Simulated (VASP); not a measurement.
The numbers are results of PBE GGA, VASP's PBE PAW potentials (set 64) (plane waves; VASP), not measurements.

VASP input:

### INCAR
```
# general
SYSTEM  = Ti24O48
PREC    = Normal
ENCUT   = 400   # plane-wave cut-off (eV)
LREAL   = Auto
LASPH   = .TRUE.   # aspherical one-centre terms
SYMPREC = 1E-4

# electronic loop
EDIFF   = 1E-6
NELM    = 100
NELMIN  = 4
ALGO    = Fast   # Davidson, then RMM-DIIS
LMAXMIX = 4   # l cut-off of mixed one-centre charges

# smearing
ISMEAR  = 0   # Gaussian
SIGMA   = 0.05   # width (eV)

# functional
GGA     = PE

# output
LWAVE   = .TRUE.
LCHARG  = .FALSE.
LORBIT  = 11   # lm-projected
LVHAR   = .TRUE.
```

### POSCAR
```
Ti24O48
1.0
  9.3140107706   0.0000000000   0.0000000000
  0.0000000000   9.3140107706   0.0000000000
  0.0000000000   0.0000000000   8.9087617587
Ti O
24 48
Cartesian
  2.3285026926   2.3285026926   0.0000000000
  9.3140107706   0.0000000000   1.4847965960
  2.3285026926   2.3285026926   2.9695842833
  9.3140107706   0.0000000000   4.4543808794
  2.3285026926   2.3285026926   5.9391774754
  9.3140107706   0.0000000000   7.4239651627
  2.3285026926   6.9855080779   8.9087617587
  9.3140107706   4.6570053853   1.4847965960
  2.3285026926   6.9855080779   2.9695842833
  9.3140107706   4.6570053853   4.4543808794
  2.3285026926   6.9855080779   5.9391774754
  9.3140107706   4.6570053853   7.4239651627
  6.9855080779   2.3285026926   0.0000000000
  4.6570053853   0.0000000000   1.4847965960
  6.9855080779   2.3285026926   2.9695842833
  4.6570053853   0.0000000000   4.4543808794
  6.9855080779   2.3285026926   5.9391774754
  4.6570053853   0.0000000000   7.4239651627
  6.9855080779   6.9855080779   0.0000000000
  4.6570053853   4.6570053853   1.4847965960
  6.9855080779   6.9855080779   2.9695842833
  4.6570053853   4.6570053853   4.4543808794
  6.9855080779   6.9855080779   5.9391774754
  4.6570053853   4.6570053853   7.4239651627
  3.2379733883   3.2379733883   1.4847965960
  1.4190319970   1.4190319970   1.4847965960
  3.7475346896   0.9094706957   8.9087617587
  0.9094706957   3.7475346896   8.9087617587
  3.2379733883   3.2379733883   4.4543808794
  1.4190319970   1.4190319970   4.4543808794
  3.7475346896   0.9094706957   2.9695842833
  0.9094706957   3.7475346896   2.9695842833
  3.2379733883   3.2379733883   7.4239651627
  1.4190319970   1.4190319970   7.4239651627
  3.7475346896   0.9094706957   5.9391774754
  0.9094706957   3.7475346896   5.9391774754
  3.2379733883   7.8949787736   1.4847965960
  1.4190319970   6.0760373823   1.4847965960
  3.7475346896   5.5664760810   8.9087617587
  0.9094706957   8.4045400749   0.0000000000
  3.2379733883   7.8949787736   4.4543808794
  1.4190319970   6.0760373823   4.4543808794
  3.7475346896   5.5664760810   2.9695842833
  0.9094706957   8.4045400749   2.9695842833
  3.2379733883   7.8949787736   7.4239651627
  1.4190319970   6.0760373823   7.4239651627
  3.7475346896   5.5664760810   5.9391774754
  0.9094706957   8.4045400749   5.9391774754
  7.8949787736   3.2379733883   1.4847965960
  6.0760373823   1.4190319970   1.4847965960
  8.4045400749   0.9094706957   0.0000000000
  5.5664760810   3.7475346896   0.0000000000
  7.8949787736   3.2379733883   4.4543808794
  6.0760373823   1.4190319970   4.4543808794
  8.4045400749   0.9094706957   2.9695842833
  5.5664760810   3.7475346896   2.9695842833
  7.8949787736   3.2379733883   7.4239651627
  6.0760373823   1.4190319970   7.4239651627
  8.4045400749   0.9094706957   5.9391774754
  5.5664760810   3.7475346896   5.9391774754
  7.8949787736   7.8949787736   1.4847965960
  6.0760373823   6.0760373823   1.4847965960
  8.4045400749   5.5664760810   8.9087617587
  5.5664760810   8.4045400749   8.9087617587
  7.8949787736   7.8949787736   4.4543808794
  6.0760373823   6.0760373823   4.4543808794
  8.4045400749   5.5664760810   2.9695842833
  5.5664760810   8.4045400749   2.9695842833
  7.8949787736   7.8949787736   7.4239651627
  6.0760373823   6.0760373823   7.4239651627
  8.4045400749   5.5664760810   5.9391774754
  5.5664760810   8.4045400749   5.9391774754
```

File KPOINTS:
```
Regular mesh
0
G
  1 1 1
```

POTCAR, in this order: Ti O (PBE.64 set). Program: vasp_gam. Read from the step before: WAVECAR.

What VASP printed:

File OSZICAR:
```
       N       E                     dE             d eps       ncg     rms          rms(c)
DAV:   1    -0.633659029939E+03   -0.63366E+03   -0.13373E-05   564   0.958E-03    0.449E-03
RMM:   2    -0.633659029565E+03    0.37353E-06   -0.41842E-06   420   0.470E-03    0.318E-03
RMM:   3    -0.633659029582E+03   -0.16786E-07   -0.73512E-07   348   0.278E-03    0.119E-03
RMM:   4    -0.633659029591E+03   -0.90586E-08   -0.15128E-07   332   0.865E-04
   1 F= -.63365903E+03 E0= -.63365903E+03  d E =-.131832E-10
```

**OUTCAR**
```
------------------------ aborting loop because EDIFF is reached ----------------------------------------
  FORCE on cell =-STRESS in cart. coord.  units (eV):
  Direction    XX          YY          ZZ          XY          YZ          ZX
  --------------------------------------------------------------------------------------
  Total      -26.8414530    -26.8414530    -23.8299860      0.0000000      0.0000000      0.0000000
  in kB      -55.6449540    -55.6449540    -49.4018888      0.0000000      0.0000000      0.0000000
  external PRESSURE =     -53.5639322 kB  Pullay stress =       0.0000000 kB
  volume of cell :      772.84
      direct lattice vectors                 reciprocal lattice vectors
     9.314010771  0.000000000  0.000000000     0.107365132  0.000000000  0.000000000
     0.000000000  9.314010771  0.000000000     0.000000000  0.107365132  0.000000000
     0.000000000  0.000000000  8.908761759     0.000000000  0.000000000  0.112249045
 POSITION                                       TOTAL-FORCE (eV/Angst)
 -----------------------------------------------------------------------------------
      2.32850      2.32850      0.00000         0.000000     -0.000000     -0.000000
      0.00000      0.00000      1.48480         0.000000      0.000000     -0.000000
      2.32850      2.32850      2.96958         0.000000      0.000000      0.000000
      0.00000      0.00000      4.45438         0.000000      0.000000     -0.000000
      2.32850      2.32850      5.93918         0.000000      0.000000     -0.000000
      0.00000      0.00000      7.42397         0.000000      0.000000     -0.000000
      2.32850      6.98551      0.00000         0.000000     -0.000000      0.000000
      0.00000      4.65701      1.48480         0.000000     -0.000000     -0.000000
      2.32850      6.98551      2.96958         0.000000     -0.000000     -0.000000
      0.00000      4.65701      4.45438         0.000000     -0.000000      0.000000
      2.32850      6.98551      5.93918         0.000000      0.000000      0.000000
      0.00000      4.65701      7.42397         0.000000      0.000000     -0.000000
      6.98551      2.32850      0.00000         0.000000      0.000000     -0.000000
      4.65701      0.00000      1.48480         0.000000      0.000000     -0.000000
      6.98551      2.32850      2.96958         0.000000     -0.000000     -0.000000
      4.65701      0.00000      4.45438         0.000000      0.000000     -0.000000
      6.98551      2.32850      5.93918         0.000000      0.000000     -0.000000
      4.65701      0.00000      7.42397         0.000000     -0.000000     -0.000000
      6.98551      6.98551      0.00000         0.000000      0.000000     -0.000000
      4.65701      4.65701      1.48480         0.000000      0.000000      0.000000
      6.98551      6.98551      2.96958         0.000000     -0.000000      0.000000
      4.65701      4.65701      4.45438         0.000000      0.000000      0.000000
      6.98551      6.98551      5.93918         0.000000     -0.000000     -0.000000
      4.65701      4.65701      7.42397         0.000000      0.000000     -0.000000
      3.23797      3.23797      1.48480        -0.001282     -0.001282      0.000000
      1.41903      1.41903      1.48480         0.001282      0.001282     -0.000000
      3.74753      0.90947      0.00000         0.001282     -0.001282     -0.000000
      0.90947      3.74753      0.00000        -0.001282      0.001282      0.000000
      3.23797      3.23797      4.45438        -0.001282     -0.001282     -0.000000
      1.41903      1.41903      4.45438         0.001282      0.001282     -0.000000
      3.74753      0.90947      2.96958         0.001282     -0.001282      0.000000
      0.90947      3.74753      2.96958        -0.001282      0.001282      0.000000
      3.23797      3.23797      7.42397        -0.001282     -0.001282     -0.000000
      1.41903      1.41903      7.42397         0.001282      0.001282      0.000000
      3.74753      0.90947      5.93918         0.001282     -0.001282     -0.000000
      0.90947      3.74753      5.93918        -0.001282      0.001282     -0.000000
      3.23797      7.89498      1.48480        -0.001282     -0.001282      0.000000
      1.41903      6.07604      1.48480         0.001282      0.001282      0.000000
      3.74753      5.56648      0.00000         0.001282     -0.001282      0.000000
      0.90947      8.40454      0.00000        -0.001282      0.001282      0.000000
      3.23797      7.89498      4.45438        -0.001282     -0.001282     -0.000000
      1.41903      6.07604      4.45438         0.001282      0.001282      0.000000
      3.74753      5.56648      2.96958         0.001282     -0.001282      0.000000
      0.90947      8.40454      2.96958        -0.001282      0.001282     -0.000000
      3.23797      7.89498      7.42397        -0.001282     -0.001282     -0.000000
      1.41903      6.07604      7.42397         0.001282      0.001282      0.000000
      3.74753      5.56648      5.93918         0.001282     -0.001282     -0.000000
      0.90947      8.40454      5.93918        -0.001282      0.001282      0.000000
      7.89498      3.23797      1.48480        -0.001282     -0.001282      0.000000
      6.07604      1.41903      1.48480         0.001282      0.001282     -0.000000
      8.40454      0.90947      0.00000         0.001282     -0.001282     -0.000000
      5.56648      3.74753      0.00000        -0.001282      0.001282      0.000000
      7.89498      3.23797      4.45438        -0.001282     -0.001282      0.000000
      6.07604      1.41903      4.45438         0.001282      0.001282     -0.000000
      8.40454      0.90947      2.96958         0.001282     -0.001282      0.000000
      5.56648      3.74753      2.96958        -0.001282      0.001282     -0.000000
      7.89498      3.23797      7.42397        -0.001282     -0.001282      0.000000
      6.07604      1.41903      7.42397         0.001282      0.001282     -0.000000
      8.40454      0.90947      5.93918         0.001282     -0.001282     -0.000000
      5.56648      3.74753      5.93918        -0.001282      0.001282     -0.000000
      7.89498      7.89498      1.48480        -0.001282     -0.001282     -0.000000
      6.07604      6.07604      1.48480         0.001282      0.001282      0.000000
      8.40454      5.56648      0.00000         0.001282     -0.001282      0.000000
      5.56648      8.40454      0.00000        -0.001282      0.001282      0.000000
      7.89498      7.89498      4.45438        -0.001282     -0.001282     -0.000000
      6.07604      6.07604      4.45438         0.001282      0.001282      0.000000
      8.40454      5.56648      2.96958         0.001282     -0.001282     -0.000000
      5.56648      8.40454      2.96958        -0.001282      0.001282      0.000000
      7.89498      7.89498      7.42397        -0.001282     -0.001282     -0.000000
      6.07604      6.07604      7.42397         0.001282      0.001282     -0.000000
      8.40454      5.56648      5.93918         0.001282     -0.001282      0.000000
      5.56648      8.40454      5.93918        -0.001282      0.001282      0.000000
 -----------------------------------------------------------------------------------
    total drift:                                0.000000      0.000000      0.166516
  FREE ENERGIE OF THE ION-ELECTRON SYSTEM (eV)
  ---------------------------------------------------
  free  energy   TOTEN  =      -633.6590295911 eV

  energy  without entropy=     -633.6590295911  energy(sigma->0) =     -633.65902959

 total charge

# of ion       s       p       d       tot
------------------------------------------
    1        0.533   1.046   2.520   4.099
    2        0.533   1.046   2.520   4.099
    3        0.533   1.046   2.520   4.099
    4        0.533   1.046   2.520   4.099
    5        0.533   1.046   2.520   4.099
    6        0.533   1.046   2.520   4.099
    7        0.533   1.046   2.520   4.099
    8        0.533   1.046   2.520   4.099
    9        0.533   1.046   2.520   4.099
   10        0.533   1.046   2.520   4.099
   11        0.533   1.046   2.520   4.099
   12        0.533   1.046   2.520   4.099
...
```
(Selected blocks of OUTCAR.)

**OUTCAR**
```
 val. band max:        1.6063682202   @ k =   0.0000   0.0000   0.0000

 cond. band min:       3.2270669479   @ k =   0.0000   0.0000   0.0000


 Fermi energy:         1.8381222852

 k-point     1 :       0.0000    0.0000    0.0000
  band No.  band energies     occupation
      1     -16.4431      2.00000
      2     -15.7972      2.00000
      3     -15.7972      2.00000
      4     -15.7963      2.00000
      5     -15.7963      2.00000
      6     -15.7963      2.00000
      7     -15.7963      2.00000
      8     -15.6613      2.00000
      9     -15.6612      2.00000
     10     -15.3836      2.00000
     11     -15.3836      2.00000
     12     -15.3836      2.00000
     13     -15.3836      2.00000
     14     -15.3835      2.00000
     15     -15.3835      2.00000
     16     -15.3835      2.00000
     17     -15.3835      2.00000
     18     -15.2971      2.00000
     19     -15.2487      2.00000
     20     -15.2487      2.00000
     21     -15.2487      2.00000
     22     -15.2487      2.00000
     23     -15.1452      2.00000
     24     -15.1452      2.00000
     25     -15.1451      2.00000
     26     -15.1451      2.00000
     27     -15.0505      2.00000
     28     -15.0505      2.00000
     29     -15.0505      2.00000
     30     -15.0505      2.00000
     31     -15.0297      2.00000
     32     -15.0296      2.00000
     33     -15.0176      2.00000
     34     -15.0176      2.00000
     35     -15.0176      2.00000
     36     -15.0176      2.00000
     37     -15.0175      2.00000
     38     -15.0175      2.00000
     39     -15.0175      2.00000
     40     -15.0175      2.00000
     41     -14.9150      2.00000
     42     -14.9150      2.00000
     43     -14.9150      2.00000
     44     -14.9150      2.00000
     45     -14.8957      2.00000
     46     -14.8957      2.00000
     47     -14.7722      2.00000
     48     -14.7722      2.00000
     49      -3.9956      2.00000
     50      -3.7653      2.00000
     51      -3.7653      2.00000
...
```

At this cut-off the stress carries a Pulay error, which pulls relaxed volumes low. The supercell is sampled at Γ alone, which is coarse: total energies, pressure and levels can be off, energies of defects by several tenths of an eV.

The cell is a 2×2×3 supercell of rutile TiO2.
